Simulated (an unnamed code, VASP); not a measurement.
# Y2NF2 (Y2NF2 MXene monolayer) in two plane-wave programs

Aim: how closely do two programs agree when they are given the same cell, functional and k mesh? Of the first pair: The structure shown is the start of the unnamed-code relaxation below; VASP solves that cell, so the two are compared at the walk's first step.

Calculated with the unnamed code; plane waves, with VASP 6.6.1 beside it; PBE with D3(BJ).

### Step 1. Set-up

The cell holds 5 atoms: 2 F, 2 Y and 1 N. Cell: a = 3.406 Å, b = 3.406 Å, c = 40.995 Å, α = 90.0°, β = 90.0°, γ = 120.0°. Vacuum lies along c.

As a file:

```
F Y N
1.0
     3.40626    0.00000    0.00000
    -1.70313    2.94991    0.00000
     0.00000    0.00000   40.99530
F Y N
2 2 1
Cartesian
  0.0000 1.9666 18.0000
  1.7031 0.9833 22.9953
  1.7031 0.9833 19.1536
  0.0000 1.9666 21.8417
  0.0000 0.0000 20.4977
```

### Step 2. The unnamed code: relaxation, PBE with D3(BJ)

The unnamed code runs on its PAW soft_1 files.

The two programs are compared at the cell with which this relaxation starts, whose forces are those of its first step.

The input, input.yaml:

```yaml
crystal:
  lattice:
    - [3.40626, 0.0, 0.0]
    - [-1.70313, 2.9499076919, 0.0]
    - [0.0, 0.0, 40.9953007083]
  atoms:
    - { symbol: F, position: [0.3333333333, 0.6666666667, 0.4390747156] }
    - { symbol: "Y", position: [0.6666666667, 0.3333333333, 0.4672152802], spin: 1.0 }
    - { symbol: "N", position: [0.0, 0.0, 0.5] }
    - { symbol: "Y", position: [0.3333333333, 0.6666666667, 0.5327847198], spin: 1.0 }
    - { symbol: F, position: [0.6666666667, 0.3333333333, 0.5609252844] }
  periodic: [true, true, false]
magnetization:
  spin_polarized: true
kpoints:
  mp_grid: { grid: [12, 12, 1] }
hamiltonian:
  xc: pbe
  dispersion: d3bj
  pseudopotentials: { kind: paw, paw: { folder: soft_1 } }
scf:
  occupations: { method: fermi_dirac, width: 0.05 }
  convergence: { dr2_threshold: 1.0e-09 }
relax:
  f_tol: 0.004
  max_steps: 90
  cell: {}
output:
  write_potential: true
  write_density: true
  volumetric_format: npy
```

On the command line:

```
$ dft run input.yaml --threads 2 --pin off --max-ram 3072MiB --backend cpu --events-out ev --progress --plain --runs-dir out
```

Numbers of over 12 decimals in the logs are rounded to 6 here.

Output:

```text
Warning: relax.cell: scf.convergence.dr2_threshold = 1e-9 eV is looser than the 2.22361525922e-10 eV advised for a relaxation that steers and ends on the stress (1e-10 eV for each atom of the cell: 5, times the square of relax.cell.stress_2d_tol = 0.05 N/m over 15.0 Å (the atoms' height at the walk's start and 5 Å past either face), 3.334e-2 GPa, over a crystal's default 0.05). What an SCF threshold leaves in a stress goes as its square root, and in the free energy as the threshold itself, and one threshold admits the most on a small cell: [figures from the program's tests cut] Set scf.convergence.dr2_threshold to 2.22361525922e-10 eV or tighter. [rest of the remark cut]
Engine: dft, aarch64-unknown-linux-gnu
Pseudopotentials: kind: paw
Pseudopotential: F, paw, valence charge 7, recommended cutoff 420 eV (normal), soft_1/F.paw
Pseudopotential: Y, paw, valence charge 11, recommended cutoff 420 eV (normal), soft_1/Y.paw
Pseudopotential: N, paw, valence charge 5, recommended cutoff 420 eV (normal), soft_1/N.paw
Functional definition: PBE
  parameter kappa = 0.804
  parameter beta = 0.066725
  exchange = pbe_x(kappa = kappa, mu = beta*pi^2/3)
  correlation = pbe_c(beta = beta)
Crystal: 5 atoms, lattice volume = 411.927 Å³
Basis set: ecut = 420 eV, 8057 PW (Γ), exchange–correlation on 48×48×576 points (8 copies of the dense FFT grid, shifted against one another)
Bands: 27, of which v1, the nominal top of the filled ones, is band 21 counted from 1 (20 counted from 0)
Symmetry: 12 space group operations
Space group: P-3m1 (ITA 164), of the structure as read, at distance tolerance 7.4e-5 Å
Magnetic group: BNS 164.85 (UNI 1315), of the structure as read, at distance tolerance 7.4e-5 Å
k-points: 19 of 144
Non-local potential: F, projectors of the file, l = 0: 2, l = 1: 2, l = 2: 1
Non-local potential: Y, projectors of the file, l = 0: 3, l = 1: 2, l = 2: 2, l = 3: 1
Non-local potential: N, projectors of the file, l = 0: 2, l = 1: 2, l = 2: 1
PAW form: soft (Blöchl's): semilocal exchange-correlation on the pseudo side does not see the compensation charge
PAW one-centre angular grid: F, 110 points (default); XC on 64 Gauss nodes
PAW one-centre angular grid: Y, 590 points (default); XC on 64 Gauss nodes
PAW one-centre angular grid: N, 110 points (default); XC on 64 Gauss nodes
Initial density: superposition of atomic densities (neutral atoms: chi_scale 0, normalization atom)
Starting moments: Σ|m| = 2 μB on 2 of 5 sites
Initial wavefunctions: pseudopotential atomic-orbital guess
Functional: x = pbe(κ = 0.804, μ = 0.219515), c = pbe(β = 0.066725)
SCF iter   1: F=—  HF=-9711.891219 eV  |F-HF|=—  |Δ(HF+E_count)|=         —  Δρ=2.79e-2 (↑2.73e-2 ↓2.79e-2)  dr2=1.84e1  dr2_m=1.38e-1  M=0.466 μB ∫|m|=0.580 μB  β_m=0.30  ethr=3.10e-3  ⟨swp⟩=13.7  Hψ=7530  notcnv=0
Mixer restart at iter 1: flushing history
preconditioner: auto → Resta (q_TF=auto, 1.857 Å⁻¹)  ε∞=1.5  [insulator: Δε(μ)=0.189 eV  Ē_g=11.526 eV  σ=0.050 eV  W_gap=0.74  n_scr=24 (ndim 8)  ℏωp=8.4 eV  f_vac=0.790  D(μ)=0.84/eV (n_scr^D=6)  ε∞_Penn≈1.5  vacuum switching on, ρ_ref=9.6e-3 e/Å³]
spin=Collinear: Resta preconditioning applied to the charge; magnetization (m = ρ↑ − ρ↓) channel mixes plain (no charge-response kernel on spin).
SCF iter   2: F=—  HF=-9707.232387 eV  |F-HF|=—  |Δ(HF+E_count)|=    4.66e0  Δρ=8.97e-3 (↑8.96e-3 ↓8.97e-3)  dr2=1.24e0  dr2_m=7.17e-2  M=0.404 μB ∫|m|=0.531 μB  β_m=0.33  ethr=3.10e-3  ⟨swp⟩=5.2  Hψ=3040  notcnv=0  defer=42
SCF iter   3: F=—  HF=-9707.127752 eV  |F-HF|=—  |Δ(HF+E_count)|=   1.05e-1  Δρ=6.01e-3 (↑5.91e-3 ↓6.01e-3)  dr2=3.33e-1  dr2_m=3.52e-2  M=0.316 μB ∫|m|=0.431 μB  β_m=0.49  ethr=3.03e-3  ⟨swp⟩=4.0  Hψ=2154  notcnv=0  defer=43
SCF iter   4: F=—  HF=-9707.243405 eV  |F-HF|=—  |Δ(HF+E_count)|=   1.16e-1  Δρ=2.63e-3 (↑2.63e-3 ↓2.55e-3)  dr2=7.68e-2  dr2_m=7.29e-3  M=0.149 μB ∫|m|=0.236 μB  β_m=0.46  ethr=8.13e-4  ⟨swp⟩=5.7  Hψ=2636  notcnv=0  defer=54
SCF iter   5: F=—  HF=-9707.268548 eV  |F-HF|=—  |Δ(HF+E_count)|=         —  Δρ=1.09e-3 (↑1.09e-3 ↓9.86e-4)  dr2=2.70e-3  dr2_m=3.22e-3  M=0.051 μB ∫|m|=0.116 μB  β_m=0.46  ethr=1.87e-4  ⟨swp⟩=4.5  Hψ=2360  notcnv=0  defer=49
SCF iter   6: F=—  HF=-9707.272481 eV  |F-HF|=—  |Δ(HF+E_count)|=   3.93e-3  Δρ=6.40e-4 (↑6.18e-4 ↓6.40e-4)  dr2=4.99e-4  dr2_m=1.24e-3  M=0.034 μB ∫|m|=0.077 μB  β_m=0.73  ethr=6.59e-6  ⟨swp⟩=3.8  Hψ=2648  notcnv=0  defer=45
[...]
SCF iter   3: F=—  HF=-9707.406945 eV  |F-HF|=—  |Δ(HF+E_count)|=   2.41e-6  Δρ=6.40e-7 (↑6.40e-7 ↓6.40e-7)  dr2=2.69e-10  dr2_m=1.25e-11  M=-0.000 μB ∫|m|=0.000 μB  β_m=0.50  ethr=7.82e-12  ⟨swp⟩=2.4  Hψ=1714  notcnv=0
iter 4 met the thresholds in force, and the SCF goes on: an eigenvalue changes by 5.20 meV, over its tolerance of 0.05 meV (output.eigenvalues, Limitations)
SCF iter   4: F=-9707.406955 eV  HF=-9707.406954 eV  |F-HF|=1.31e-6  |Δ(HF+E_count)|=   8.65e-6  Δρ=1.58e-7 (↑1.44e-7 ↓1.58e-7)  dr2=4.60e-11  dr2_m=3.38e-12  M=-0.000 μB ∫|m|=0.000 μB  β_m=0.48  ethr=1.00e-12  ⟨swp⟩=14.1  Hψ=8517  notcnv=0
iter 5 met the thresholds in force, and the SCF goes on: an eigenvalue changes by 3.22 meV, over its tolerance of 0.05 meV (output.eigenvalues, Limitations)
SCF iter   5: F=-9707.406955 eV  HF=-9707.406955 eV  |F-HF|=9.63e-8  |Δ(HF+E_count)|=   1.21e-6  Δρ=3.71e-8 (↑3.71e-8 ↓2.89e-8)  dr2=7.15e-12  dr2_m=1.57e-12  M=-0.000 μB ∫|m|=0.000 μB  β_m=1.00  ethr=1.00e-12  ⟨swp⟩=8.9  Hψ=6081  notcnv=0
Mixer restart at iter 5: flushing history
SCF iter   6: F=-9707.406955 eV  HF=-9707.406955 eV  |F-HF|=2.91e-11  |Δ(HF+E_count)|=   9.60e-8  Δρ=5.80e-8 (↑4.93e-8 ↓5.80e-8)  dr2=6.14e-11  dr2_m=3.06e-13  M=-0.000 μB ∫|m|=0.000 μB  ethr=1.00e-12  ⟨swp⟩=7.8  Hψ=5890  notcnv=0
the starting moments were not kept: the SCF closed with an absolute magnetisation of 1.2e-6 μB, where they sum to 2 μB in size (2 sites). That is at most 0.1 of that sum. Measured as dr2_m measures the in/out step, that magnetisation stands 2.0e-13 eV from none, at or under the dr2_threshold of 1.0e-9 eV: it is no larger than a step whose dr2_m would equal this threshold.
SCF 9 converged in 6 iterations: F = -9707.406955 eV  dr2 = 6.14e-11
relax step   9: F+E_penalty+E_count = -9707.40695509 eV  Δ(F+E_penalty+E_count) = -7.825e-5 eV  max|allowed force component| = 6.508e-5 eV/Å  Δτ_max = 0.0000 Å  P = +0.005 N/m  Ω = 420.571 Å³  fix = [c, alpha, beta]  reactions: c +0.000 N/m  stress off target by 4.67e-3 N/m on what of the cell is left free  SCF on the basis re-selected at this cell (its energy is not comparable with the rows above)  (6 SCF iters)
basis re-selected at this cell: Δ(F+E_penalty+E_count) = -7.825e-5 eV, ΔP = +0.001 N/m vs the last step (what re-selecting the basis moved, of the pressure what is left beyond the Pulay correction that the steps carried, after the strain that the cell walked since its last selection, with what the two solves' SCF thresholds leave and, on support functions, any second-order correction that the steps lacked; it is no m [...]
WARN: The output density's exchange-correlation potential varies sharply where the density is thin. Do not read a vacuum level from v_tot or v_xc, or from such a field of the output density. On a cell that repeats whose density bears no net charge and no dipole along the vacuum's axis use v_es (v_loc + v_h of the components); under efield.dipole_correction with no amplitude use v_es + v_field, which holds any externa [...]
SCF converged after 6 iterations
an eigenvalue changed by more than its tolerance at an iteration that met the thresholds in force, so the SCF went on 2 times, its first undamped step at iteration 5: the last check found none over its tolerance
Magnetization: -0.0000 μB (20.5000 up, 20.5000 down)
Absolute magnetization: 0.0000 μB (∫|ρ↑−ρ↓|, with the PAW one-centre terms)
Spin contamination: 0.0000 ħ² per cell (⟨S²⟩ above its minimum at these occupations)
Per-site moments (μB) at R_I (Å): [(-5.217802184266036e-9, 0.969644), (-1.112237561167871e-7, 0.969644), (3.328477106544183e-7, 0.986463), (-1.1122375611276211e-7, 0.969644), (-5.217802177370705e-9, 0.969644)]
Free energy (F): -9707.406955 eV
Harris-Foulkes:  -9707.406955 eV  (|F-HF|=2.91e-11)
Internal energy: -9707.398491 eV  (E = F + TS)
E sigma→0 (E₀):  -9707.402723 eV
Entropy (-TS):   -0.008464 eV (-1.693 meV/atom)
Fermi energy:    -3.216200 eV
--- Per-component energies (eV) ---
  E_band       = -824.414210
  E_kinetic    = 1162.484631
  E_local      = -122581.498958  (includes V_loc(G=0)·N_el)
  E_nonlocal   = 261.136476
  E_hartree    = 60632.345727
  E_xc         = -575.828314
  E_vxc        = -690.599783  (∫ρ·V_xc dr)
  E_paw        = -6168.228456  (= ΣΔE_a)
  E_vpaw       = -240.629823  (= ΣTr[D̂ρ^β])
  E_aug_tail   = 0.002324  (compensation charges beyond the density's cutoff)
  E_ewald      = 57563.003514
  E_disp       = -0.815436  (pairwise vdW)
  E_smearing   = -0.008464  (= −TS)
  E_closure    = 0.000000  (closes the sum)
  Σ components = -9707.406955   (vs F -9707.406955, Δ=0.00e0)
--- Forces (eV/Å), atoms counted from 1 ---
  atom   1  F     -0.00000000    -0.00000000     0.00006508
  atom   2  Y     -0.00000000     0.00000000     0.00003175
  atom   3  N      0.00000000    -0.00000000     0.00000000
  atom   4  Y     -0.00000000    -0.00000000    -0.00003175
  atom   5  F     -0.00000000     0.00000000    -0.00006508
  max |Σ_I F_I| component: 1.45e-17 eV/Å
--- 2D stress c σ (N/m, compression-positive) ---
        0.004667       0.000000      -0.000000
       -0.000000       0.004667      -0.000000
       -0.000000      -0.000000       0.000000
  P = ½ c Tr σ = 0.0047 N/m
--- Band table (eV; the first three rows and the last of 38) ---
  k-point 0 ↑: bands = [... 17 lower, -7.7024, -6.7797, -6.7797, -2.0440, -1.7818, -1.7818, -1.7725, -1.3789, ... 2 higher]
  k-point 1 ↑: bands = [... 17 lower, -7.6400, -6.9157, -6.7942, -2.1273, -1.8684, -1.7015, -1.6453, -1.2393, ... 2 higher]
  k-point 2 ↑: bands = [... 17 lower, -7.5037, -7.2006, -6.8240, -2.7244, -1.6939, -1.2763, -1.2512, -0.9947, ... 2 higher]
  k-point 18 ↓: bands = [... 17 lower, -7.5256, -7.5256, -7.1049, -1.8764, -1.4332, -1.4332, -0.3063, 0.7913, ... 2 higher]
  the weakly bound empty levels are not read free of the cell's end (no_gap_told)
--- Relaxed structure (7 steps of the walk, 7 accepted, 2 SCFs on fresh bases) ---
  F+E_penalty+E_count = -9707.40695509 eV   max|allowed force component| = 6.508e-5 eV/Å   (the final SCF, on the basis selected at the relaxed cell)
  cell:  # Å, volume = 420.5705 Å³
    - [3.441811, 0.0, 0]
    - [-1.720906, 2.980696, 0]
    - [0, 0, 40.9953007083]
  atoms:
    - { symbol: F, position: [0.333333, 0.666667, 0.436914] }
    - { symbol: Y, position: [0.666667, 0.333333, 0.467545] }
    - { symbol: N, position: [0, 0, 0.5] }
    - { symbol: Y, position: [0.333333, 0.666667, 0.532455] }
    - { symbol: F, position: [0.666667, 0.333333, 0.563086] }
```

Elapsed: 2.7 min, on 2 threads of Arm Neoverse V1, shared host; peak memory 0.84 GiB.

In the SCF lines HF is the Harris–Foulkes energy and dr2 the Hartree energy of the density residual, in eV; the loop may stop once dr2 is under the threshold and the program's other checks hold. Hψ counts applications of the Hamiltonian.

(Continued in part 2 of 2.)

[Lines on the potential files, build, host, timing and source positions are cut from VASP's logs without a mark.]

[Logs are printed without paths, hosts, clocks, repeated set-up lines and the standing remarks that a program may print on its own settings, such as how far it seeks lower states.]

[Hosts, paths, dates, database ids (printed as entryN), source tags and the programs' standing remarks are cut or masked in the printed files.]

[VASP runs that did not converge can be left out without a line of their own.]
